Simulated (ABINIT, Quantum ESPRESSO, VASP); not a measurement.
# Code comparison for NaAsF6 (Fm-3m, 8 atoms in the cell)

Self-consistent single point.

```
CELL_PARAMETERS angstrom
      0.00000     3.96592     3.96592
      3.96592     0.00000     3.96592
      3.96592     3.96592     0.00000
ATOMIC_POSITIONS crystal
  Na 0.50000 0.50000 0.50000
  As 0.00000 0.00000 0.00000
  F  0.78163 0.78163 0.21837
  F  0.21837 0.21837 0.78163
  F  0.21837 0.78163 0.78163
  F  0.78163 0.21837 0.21837
  F  0.78163 0.21837 0.78163
  F  0.21837 0.78163 0.21837
```

All programs got the same cell, k-point mesh and kind of occupations (some realise fixed ones as a very narrow smearing) (in Quantum ESPRESSO's words: occupations = fixed; K_POINTS = automatic 4 4 4 0 0 0); potentials, basis and cutoffs are each program's usual ones.

| code | model | pressure (GPa) | largest force (eV/Å) | gap on the mesh (eV) | cutoff |
|---|---|---|---|---|---|
| Quantum ESPRESSO | PBEsol, GBRV 1.5 ultrasoft (PBESOL) pseudopotentials | 5.82 | 1.020 | 5.597 | 40 Ry |
| ABINIT | PBEsol, norm-conserving pseudopotentials (PseudoDojo nc-sr-04 PBEsol standard) | 2.74 | 0.283 | 5.623 | 88 Ry |
| VASP | PBEsol, VASP's PBE PAW potentials (set 64) | -4.80 | 0.597 | 5.642 | 400 eV |

Gaps are read on the mesh.

The spread over the programs that give each value: pressure within 10.62 GPa; largest force within 0.737 eV/Å; gap on the mesh within 0.045 eV.

The starting cell comes from a database of computed structures (which also holds hypothetical and non-ambient phases and stackings), without a prior relaxation at this level. Its lattice was rescaled by a random factor within 2.5 % of one. On Quantum ESPRESSO's run: In the base run, the pressure is about 6 GPa, but the programs disagree even on its sign, so these runs do not settle whether the cell is compressed or stretched. In the base run, forces exceed 1 eV/Å.

Question: Why do the programs differ, and what cannot be compared?

Answer: Differences of this kind can come from the potentials, where these differ, and from what each basis and cutoff leave unconverged. The valence holds different numbers of electrons (Quantum ESPRESSO 56, ABINIT 66, VASP 54). The zero of total energies and Fermi levels follows the potentials and each program's conventions, so they are not compared here.

VASP's run is marked for a possible Pulay error in its stress at this cutoff; no cutoff test is shown for any of the programs, so the spreads in pressure and force may hold large basis errors and are not a measure of the programs themselves.

VASP ran the fixed occupations as a Gaussian smearing of 0.01 eV.

Left out of this page: unnamed code, GPAW, CP2K and SIESTA (not drawn, or without a comparable value); FLEUR (with a known weakness of the program).
